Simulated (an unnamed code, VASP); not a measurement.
# C214N in two plane-wave programs, part 2 of 2

Wanted: the spread between two codes on one cell, functional and k mesh. The cell is taken from a series of runs on this material, whose earlier steps may have relaxed, scaled, displaced or heated it; both programs get it as it stands.

VASP 6.6.1 and the unnamed code.

So far: Set-up; the unnamed code: single point, PBE.

### 3. VASP: single point, PBE

Level of this step: PBE, spin-polarised from a ferromagnetic start; plane waves and PAW (C, N) (VASP).

The same cell, functional, mesh and smearing now go to VASP, with its own data sets.

Lines of VASP's logs that name or quote its potential files are left out.

Input file INCAR:

```
SYSTEM = C214N
PREC = Accurate
ENCUT = 520
EDIFF = 1E-06
NELM = 200
ISMEAR = -1
SIGMA = 0.01
LREAL = Auto
ALGO = Normal
GGA = PE
NELECT = 862
NBANDS = 581
ISPIN = 2
MAGMOM = 0 0 0 0 0 -0 -0 -0 0 0 0 0 0 -0 -0 0 0 0 0 0 0 -0 -0 -0 0 0 0 0 0 -0 0 -0 0 0 0 0 -0 -0 -0 -0 0 0 0 0.02 0 -0 -0 -0 0 0 0 0 0 -0 -0 -0 0 0 0.02 0 0 -0 -0 -0 0 0 0 0 -0 0 -0 -0 0 0 0 0 0 0 -0 -0 0 0 0 0 -0 -0 -0 -0 0 0 0 0.02 0 -0 -0 -0 0 0 0 0 -0 -0 -0 -0 0.25 0.25 0.25 -0.01 -0.01 -0.01 0.01 0 0 0.01 -0 -0 -0 -0 0 0 0.02 0 0 -0 -0 -0 0.01 0 0.01 0 -0 -0 -0 -0 0.02 0 0 0 0 0 -0 -0 0 0 0 0 0 -0 -0 -0 0 0.02 0 0 0 -0 -0 -0 0 0 0 0 -0 -0 0 -0 0 0.02 0 0 0 -0 -0 -0 0.01 0.01 0 0 -0 -0 -0 -0 0.02 0 0 0 0 -0 0 -0 0 0 0 0 -0 -0 -0 0 0.02 0 0 0 0 -0 -0 0 0 0 0 0 -0 -0 -0 -0 -0
LORBIT = 11
LWAVE = .FALSE.
LCHARG = .FALSE.
ISIF = 2
NUPDOWN = 2
LASPH = .TRUE.
GGA_COMPAT = .FALSE.
```

Input file POSCAR:

```
C214N
1.0
   10.7146870783      0.0000000000      0.0000000000
    0.0000000000     10.7146870783      0.0000000000
    0.0000000000      0.0000000000     10.7146870783
C N
214 1
Direct
    0.0000287752      0.0000212136      0.9999058241
    0.9995716862      0.1665161926      0.1664006987
[... 9 atom lines left out ...]
    0.1652746095      0.1652629795      0.3328421361
[... 3 atom lines left out ...]
    0.2500025713      0.2500005209      0.4120781739
[... 10 atom lines left out ...]
    0.1652748516      0.3329584697      0.1651508686
[... 3 atom lines left out ...]
    0.2500011818      0.4121925714      0.2498828345
[... 3 atom lines left out ...]
    0.1686919745      0.3342369845      0.4982192369
    0.1686887280      0.4983373077      0.3341188341
    0.0840938501      0.4166939787      0.4165772956
[... 1 atom line left out ...]
    0.2525132882      0.4177191051      0.5817912933
    0.2525071751      0.5819129552      0.4176046195
[... 3 atom lines left out ...]
    0.1669487902      0.4999920446      0.6668606543
[... 14 atom lines left out ...]
    0.1669464529      0.6669788297      0.4998773788
[... 18 atom lines left out ...]
    0.4122019082      0.2499914175      0.2498777607
[... 3 atom lines left out ...]
    0.3342404227      0.1686762407      0.4982237778
[... 1 atom line left out ...]
    0.4983416600      0.1686802950      0.3341233641
    0.4166985490      0.0840849201      0.4165792314
    0.4177262749      0.2525010554      0.5817978796
[... 1 atom line left out ...]
    0.5819132337      0.2525050392      0.4176048277
[... 3 atom lines left out ...]
    0.5000000019      0.1669380465      0.6668653176
[... 5 atom lines left out ...]
    0.3342413388      0.4983385558      0.1685647616
    0.4983401840      0.3342346243      0.1685651941
[... 1 atom line left out ...]
    0.4166976894      0.4166928671      0.0839717560
    0.4177244125      0.5819072068      0.2523915034
    0.5819157841      0.4177207418      0.2523858602
[... 1 atom line left out ...]
    0.3315209462      0.5057234495      0.5056037158
    0.5057263501      0.3315142217      0.5056075696
    0.5057240360      0.5057162794      0.3314020372
    0.4166010447      0.5836045900      0.5834884348
    0.5836123914      0.4165913524      0.5834924606
    0.5836101560      0.5836026130      0.4164771887
    0.3340514738      0.3340436195      0.6659719336
[... 2 atom lines left out ...]
    0.5004499355      0.5004427406      0.6666897001
    0.4171095250      0.4171024358      0.7497594540
[... 5 atom lines left out ...]
    0.4999981403      0.6669773066      0.1668264697
[... 5 atom lines left out ...]
    0.3340503726      0.6660875196      0.3339285589
[... 1 atom line left out ...]
    0.5004506673      0.6668041843      0.5003275242
[... 1 atom line left out ...]
    0.4171100026      0.7498749930      0.4169870552
[... 3 atom lines left out ...]
    0.3341814938      0.6678430762      0.6677277542
[... 16 atom lines left out ...]
    0.6669840631      0.1669405964      0.4998765573
[... 15 atom lines left out ...]
    0.6669856014      0.4999924279      0.1668239066
[... 6 atom lines left out ...]
    0.6660927707      0.3340434655      0.3339279467
    0.6668121202      0.5004426415      0.5003286739
[... 2 atom lines left out ...]
    0.7498813913      0.4171019971      0.4169869375
[... 3 atom lines left out ...]
    0.6678517568      0.3341732996      0.6677301343
[... 15 atom lines left out ...]
    0.6678506208      0.6678431007      0.3340592223
[... 15 atom lines left out ...]
    0.3246724767      0.3246574613      0.3245439903
```

Input file KPOINTS:

```
Automatic mesh
0
Gamma
1 1 1
0 0 0
```

PAW data sets: C and N (PBE family, release 64).

The run is started by

```bash
export OMP_NUM_THREADS=3
mpirun -np 1 vasp_gam
```

The program printed:

```text
[banner, memory and clock lines left out]
running    1 mpi-ranks, on    1 nodes
[...]
Offloading initialized ...    1 GPUs detected
[...]
LDA part: xc-table for (Slater+PW92), standard interpolation
 POSCAR, INCAR and KPOINTS ok, starting setup
[...]
entering main loop
       N       E                     dE             d eps       ncg     rms          rms(c)
DAV:   1     0.618218221682E+04    0.61822E+04   -0.52518E+05  2324   0.155E+03
DAV:   2    -0.140408815232E+04   -0.75863E+04   -0.71042E+04  3054   0.353E+02
DAV:   3    -0.198962749594E+04   -0.58554E+03   -0.57880E+03  2920   0.932E+01
DAV:   4    -0.200382430315E+04   -0.14197E+02   -0.14127E+02  2912   0.158E+01
DAV:   5    -0.200419953747E+04   -0.37523E+00   -0.37453E+00  2936   0.237E+00BRMIX: very serious problems
 the old and the new charge density differ
 old charge density:   861.00000 new  862.00000
    0.577E+01
DAV:   6    -0.195229922538E+04    0.51900E+02   -0.38481E+01  2744   0.775E+00    0.343E+01
DAV:   7    -0.193506638008E+04    0.17233E+02   -0.46184E+01  2712   0.853E+00    0.808E+00
DAV:   8    -0.193538311356E+04   -0.31673E+00   -0.20298E+00  2904   0.184E+00    0.433E+00
DAV:   9    -0.193537021825E+04    0.12895E-01   -0.24198E-01  2856   0.824E-01    0.946E-01
[...]
DAV:  14    -0.193536950036E+04   -0.93395E-04   -0.78881E-05  2880   0.155E-02    0.158E-02
DAV:  15    -0.193536950884E+04   -0.84787E-05   -0.14948E-05  2816   0.602E-03    0.715E-03
DAV:  16    -0.193536950879E+04    0.57001E-07   -0.20621E-06  2032   0.239E-03
   1 F= -.19353695E+04 E0= -.19353695E+04  d E =-.852852E-12  mag=     2.0000
```

Parts of OUTCAR (step 3):

```text
 magnetization (x)
# of ion       s       p       d       tot
------------------------------------------
    1        0.000   0.000   0.000   0.000
    2        0.000  -0.000   0.000   0.000
    3        0.000  -0.000   0.000   0.000
    4        0.000  -0.000   0.000   0.000
    5       -0.000   0.000   0.000   0.000
    6       -0.000  -0.000   0.000  -0.000
[...]
213       -0.000  -0.000   0.000  -0.000
  214       -0.000  -0.000   0.000  -0.000
  215       -0.001   0.001   0.000  -0.001
--------------------------------------------------
tot          0.169   1.085   0.000   1.254
```

The run ends at a pressure of 2.66 GPa, with forces up to 0.36 eV/Å.

### 4. Differences

Known differences besides the potentials themselves: VASP starts from the moments at which the unnamed code ended; the cutoff is 420 eV in the unnamed code and 520 eV in VASP (PREC = Accurate, projectors in real space); site moments are counted in spheres of each program's own size. Total energies have different zeros and are not compared.

Both answers:

| quantity | unnamed code | VASP | difference |
| --- | --- | --- | --- |
| total moment, fixed by the input (μB) | 2.00 | 2.00 | 0.00 |
| moment on C105 (μB) | 0.25 | 0.33 | -0.08 |
| moment on C106 (μB) | 0.25 | 0.33 | -0.08 |
| moment on C107 (μB) | 0.25 | 0.33 | -0.08 |

Forces on 7 of the 215 atoms, those with the largest forces and the largest differences (eV/Å; atoms numbered as in POSCAR):

| atom | unnamed code x, y, z | VASP x, y, z |
| --- | --- | --- |
| C16 | 0.006, 0.006, 0.129 | 0.008, 0.004, 0.147 |
| C31 | 0.006, 0.129, 0.006 | 0.008, 0.147, 0.004 |
| C78 | 0.129, 0.006, 0.006 | 0.148, 0.006, 0.006 |
| C105 | -0.366, 0.058, 0.058 | -0.353, 0.035, 0.035 |
| C106 | 0.058, -0.366, 0.058 | 0.035, -0.355, 0.035 |
| C107 | 0.058, 0.058, -0.366 | 0.035, 0.035, -0.355 |
| N215 | 0.126, 0.126, 0.126 | 0.123, 0.125, 0.125 |

The forces differ by 4.7 meV/Å r.m.s., which is 15.1 % of the r.m.s. force of 0.031 eV/Å (both taken over all components). The cell carries a charge of -1 e against a uniform background, so its pressure also hangs on how the neutralising background is counted, and in a defect's cell a gap may be the spacing between its levels.

### 5. Results

| Item | Value |
| --- | --- |
| r.m.s. force difference (single point, PBE) | 4.7 meV/Å |

The r.m.s. force difference is 4.7 meV/Å (single point, PBE), within the 12 meV/Å picked in this series as the mark of a large difference. Such differences can come from data sets, numerical settings and the points named under the comparisons, not from the functional's error against experiment.

[Lines on the potential files, build, host, timing and source positions are cut from VASP's logs without a mark.]

[Logs are printed without paths, hosts, clocks, repeated set-up lines and the standing remarks that a program may print on its own settings, such as how far it seeks lower states.]

[Hosts, paths, dates, database ids (printed as entryN), source tags and the programs' standing remarks are cut or masked in the printed files.]

[VASP runs that did not converge can be left out without a line of their own.]
